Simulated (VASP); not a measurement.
# Be3SbP (Pm-3m) in VASP: further runs, part 2 of 2

VASP 6.6.1. The steps go on from the part before.

## (4) Relaxation of cell and atoms, r2SCAN

This run uses another cell than the first one, of 20.90 Å³/atom, 1.372 times its volume.

POSCAR

```
Be3SbP
1.0
    4.7100000000      0.0000000000      0.0000000000
    0.0000000000      4.7100000000      0.0000000000
    0.0000000000      0.0000000000      4.7100000000
Sb P Be
1 1 3
Direct
    0.0000000000      0.0000000000      0.0000000000
    0.5000000000      0.5000000000      0.5000000000
    0.5000000000      0.5000000000      0.0000000000
    0.0000000000      0.5000000000      0.5000000000
    0.5000000000      0.0000000000      0.5000000000
```

INCAR.step1

```
PREC = Accurate
ENCUT = 600
ISMEAR = -1
SIGMA = 0.01
LREAL = F
LASPH = T
NELM = 60
GGA = PE
ALGO = Normal
EDIFF = 1E-4
LWAVE = T
LCHARG = F
```

INCAR.step2

```
PREC = Accurate
ENCUT = 600
EDIFF = 1E-6
ISMEAR = -1
SIGMA = 0.01
LREAL = F
LASPH = T
NELM = 60
ALGO = Normal
ISIF = 3
LWAVE = F
LCHARG = F
METAGGA = R2SCAN
LMIXTAU = T
IBRION = 2
NSW = 60
EDIFFG = -0.03
ISTART = 1
```

KPOINTS

```
Automatic mesh
0
Gamma
  4 4 4
```

Potentials or basis: VASP PAW PBE potentials, release 64 (Sb, P, Be).

Started as:

```
$ cat potpaw_PBE.64/Sb/POTCAR potpaw_PBE.64/P/POTCAR potpaw_PBE.64/Be/POTCAR > POTCAR
$ cp INCAR.step1 INCAR
$ mpirun -np 1 vasp_std > vasp.out
$ cp INCAR.step2 INCAR
$ mpirun -np 1 vasp_std > vasp.out
```

OUTCAR:

```text
PREC = Accurate
   ENCUT = 600
   EDIFF = 1E-6
   ISMEAR = -1
   LREAL = F
   LASPH = T
   NELM = 60
   ISIF = 3
   METAGGA = R2SCAN
   IBRION = 2
   NSW = 60
   EDIFFG = -0.03
   ISTART = 1

 ion  position               nearest neighbor table
   1  0.000  0.000  0.000-
   2  0.500  0.500  0.500-   3 2.35   4 2.35   5 2.35   3 2.35   5 2.35   4 2.35
   3  0.500  0.500  0.000-   2 2.35   2 2.35
   4  0.000  0.500  0.500-   2 2.35   2 2.35
   5  0.500  0.000  0.500-   2 2.35   2 2.35

  LATTYP: Found a simple cubic cell.
 ALAT       =     4.7100000000

  Lattice vectors:

 A1 = (   4.7100000000,   0.0000000000,   0.0000000000)
 A2 = (   0.0000000000,   4.7100000000,   0.0000000000)
 A3 = (   0.0000000000,   0.0000000000,   4.7100000000)

Analysis of symmetry for initial positions (statically):
=====================================================================
 Subroutine PRICEL returns:
 Original cell was already a primitive cell.

 Routine SETGRP: Setting up the symmetry group for a
 simple cubic supercell.

 Subroutine GETGRP returns: Found 48 space group operations
 (whereof 48 operations were pure point group operations)
 out of a pool of 48 trial point group operations.

The static configuration has the point symmetry O_h .

Analysis of symmetry for dynamics (positions and initial velocities):
=====================================================================
 Subroutine PRICEL returns:
 Original cell was already a primitive cell.

 Routine SETGRP: Setting up the symmetry group for a
 simple cubic supercell.

 Subroutine GETGRP returns: Found 48 space group operations
 (whereof 48 operations were pure point group operations)
 out of a pool of 48 trial point group operations.

The dynamic configuration has the point symmetry O_h .

 Subroutine INISYM returns: Found 48 space group operations
 (whereof 48 operations are pure point group operations),
 and found     1 'primitive' translations

----------------------------------------------------------------------------------------

                                     Primitive cell

  volume of cell :     104.4871

  direct lattice vectors                    reciprocal lattice vectors
[... 91 lines left out ...]
   EMIN   =  10.00;   EMAX   =-10.00  energy-range for DOS
   EFERMI =   0.00;   METHOD = LEGACY
   ISMEAR =    -1;   SIGMA  =   0.01  broadening in eV -4-tet -1-fermi 0-gaus
   EFERMI_NEDOS =   21; number of points for ismear=-14 and -15
   IALGO  =     38    algorithm
   IMIX   =      4    mixing-type and parameters
     AMIX     =   0.40;   BMIX     =  1.00
     AMIX_MAG =   1.60;   BMIX_MAG =  1.00
  volume/ion in A,a.u.               =      20.90       141.02
  Fermi-wavevector in a.u.,A,eV,Ry     =   0.875845  1.655107 10.437090  0.767104
  Thomas-Fermi vector in A             =   1.995573
   LORBIT       =      0    0 simple, 1 ext, 2 COOP (PROOUT), +10 PAW based schemes
   METAGGA = R2SCAN    functional components
   LHFCALC =     F    Hartree Fock is set to
   AEXX    =    0.0000 exact exchange contribution
   IVDW    =     0    specifies the selected vdW correction
   LEPSILON=     F    determine dielectric tensor
   LRPA    =     F    only Hartree local field effects (RPA)
 conjugate gradient relaxation of ions
 non-spin polarized calculation
  energy-cutoff  :      600.00
  volume of cell :      104.49
 maximum number of plane-waves:      3514
 NGX is ok and might be reduce to    40
   NGX = 19   NGY = 19   NGZ = 19

--------------------------------------- Ionic step        1  -------------------------------------------

 number of electron      15.9999999 magnetization

 Free energy of the ion-electron system (eV)
  ---------------------------------------------------
  ext. energy  EPLUGINS =         0.00000000
  ---------------------------------------------------
  free energy    TOTEN  =       -43.45566920 eV

  energy without entropy =      -43.45356548  energy(sigma->0) =      -43.45461734

 E-fermi :   3.6086     XC(G=0):  -9.2933

 val. band max:        3.5895308236   @ k =   0.2500   0.2500   0.0000
 cond. band min:       3.6702371544   @ k =   0.5000   0.5000   0.0000
 fundamental gap:      0.0807063309
 Fermi energy:         3.6085888401

 k-point     1 :       0.0000    0.0000    0.0000
  band No.  band energies     occupation
      1      -8.1939      2.00000
      2      -4.4692      2.00000
      3      -0.6533      2.00000
      4      -0.6533      2.00000
      5      -0.6533      2.00000
      6       3.2319      2.00000
      7       3.2319      2.00000
      8       3.9925      0.00000
      9       3.9925      0.00000
     10       3.9925      0.00000
     11       5.3446      0.00000
     12       7.9624      0.00000
[... 210 lines left out ...]
--------------------------------------- Ionic step        3  -------------------------------------------

 number of electron      15.9999999 magnetization

 Free energy of the ion-electron system (eV)
  ---------------------------------------------------
  ext. energy  EPLUGINS =         0.00000000
  ---------------------------------------------------
  free energy    TOTEN  =       -45.10681264 eV

  energy without entropy =      -45.10561683  energy(sigma->0) =      -45.10621473

 E-fermi :   6.4880     XC(G=0): -10.5426

 val. band max:        6.4810648071   @ k =   0.2500   0.0000   0.0000
 cond. band min:       6.9803998446   @ k =   0.0000   0.0000   0.0000
 fundamental gap:      0.4993350375
 Fermi energy:         6.4880023958

 k-point     1 :       0.0000    0.0000    0.0000
  band No.  band energies     occupation
      1      -7.0999      2.00000
      2      -1.9193      2.00000
      3       0.8378      2.00000
      4       0.8378      2.00000
      5       0.8378      2.00000
      6       6.0960      2.00000
      7       6.0960      2.00000
      8       6.9804      0.00000
      9       6.9804      0.00000
     10       6.9804      0.00000
     11      11.0120      0.00000
     12      11.2264      0.00000
[... 165 lines left out ...]
  FREE ENERGIE OF THE ION-ELECTRON SYSTEM (eV)
  ---------------------------------------------------
  free  energy   TOTEN  =       -45.1068126396 eV

  energy  without entropy=      -45.1056168284  energy(sigma->0) =      -45.10621473

 reached required accuracy - stopping structural energy minimisation
```

OSZICAR.step1:

```text
N       E                     dE             d eps       ncg     rms          rms(c)
DAV:   1     0.438078375122E+02    0.43808E+02   -0.60526E+03   240   0.116E+03
DAV:   2    -0.123222417035E+02   -0.56130E+02   -0.52689E+02   292   0.168E+02
DAV:   3    -0.169024914298E+02   -0.45802E+01   -0.43937E+01   336   0.509E+01
DAV:   4    -0.170270593081E+02   -0.12457E+00   -0.11883E+00   296   0.804E+00
DAV:   5    -0.170307855913E+02   -0.37263E-02   -0.37242E-02   320   0.148E+00    0.451E+00
DAV:   6    -0.167628933042E+02    0.26789E+00   -0.70090E-01   284   0.411E+00    0.272E+00
DAV:   7    -0.167571614300E+02    0.57319E-02   -0.18478E-01   304   0.247E+00    0.126E+00
DAV:   8    -0.167582976893E+02   -0.11363E-02   -0.17355E-02   276   0.874E-01    0.145E-01
DAV:   9    -0.167581139370E+02    0.18375E-03   -0.20309E-03   300   0.312E-01    0.124E-01
DAV:  10    -0.167581849021E+02   -0.70965E-04   -0.21696E-04   212   0.113E-01
   1 F= -.16758185E+02 E0= -.16756240E+02  d E =-.389001E-02
```

It took 2.7 min on 1 thread of Intel Xeon 6975P-C, shared host; peak memory 0.28 GiB.

Results:

| Quantity | Value |
| --- | --- |
| Free energy | -45.1068 eV |
| Relaxed volume | 15.27 Å³/atom |
| Relaxed cell | a = 4.242 Å, b = 4.242 Å, c = 4.242 Å, α = 90.00°, β = 90.00°, γ = 90.00° |
| Space group after relaxing (to 0.05 Å) | Pm-3m (No. 221) |
| Energy gained by relaxing | 330.2 meV/atom |
| Ionic steps | 3 |
| Pressure after relaxing | -0.3 GPa |
| Band gap on the k mesh | zero (band 8 reaches 7.00 eV, above the bottom of band 9 at 6.48 eV) |

The path:
```csv
step,energy change (eV),largest force (eV/Å),pressure (GPa),volume (Å³)
1,0.0000,0.0000,-14.22,104.49
2,-1.6260,0.0000,-2.84,78.88
3,-1.6511,0.0000,-0.26,76.35
```

Final structure:
```yaml
crystal:
  lattice:
    - [4.24226, 0.00000, 0.00000]
    - [0.00000, 4.24226, 0.00000]
    - [0.00000, 0.00000, 4.24226]
  atoms:
    - { symbol: Sb, position: [0.00000, 0.00000, 0.00000] }
    - { symbol: P, position: [0.50000, 0.50000, 0.50000] }
    - { symbol: Be, position: [0.50000, 0.50000, 0.00000] }
    - { symbol: Be, position: [0.00000, 0.50000, 0.50000] }
    - { symbol: Be, position: [0.50000, 0.00000, 0.50000] }
```

Caveat: the volume moved by over 15 % at a fixed basis, so the end points are rough; the PAW data sets were made with another functional, which shifts forces and pressure a little; spin-orbit coupling is left out, which moves the levels of the heavy elements.

## (5) The runs side by side

| task | cell | cutoff (eV) | gap on the mesh (eV) | pressure (GPa) |
| --- | --- | --- | --- | --- |
| single point | a = 4.238 Å, 5 atoms | 520 | none | 0.0 |
| relaxation of cell and atoms | relaxed from a = 4.238 Å, 5 atoms | 600 | none | 0.0 |
| relaxation of cell and atoms | relaxed from a = 4.710 Å, 5 atoms | 600 | none | -0.3 |

Alike in all rows: level r2SCAN; potentials or basis VASP PAW PBE potentials, release 64 (Sb, P, Be); no spin polarisation; k mesh 4 × 4 × 4; smearing fermi-dirac 0.01 eV.

Caveats: some runs use coarse meshes; the PAW data sets were made with another functional, which shifts forces and pressure a little; spin-orbit coupling is left out, which moves the levels of the heavy elements; the relaxation stopped at its first step, so nothing moved (some runs); the volume moved by over 15 % at a fixed basis, so the end points are rough (some runs).

Total energies depend on the potentials used, so only differences within one code and one set of settings carry meaning.
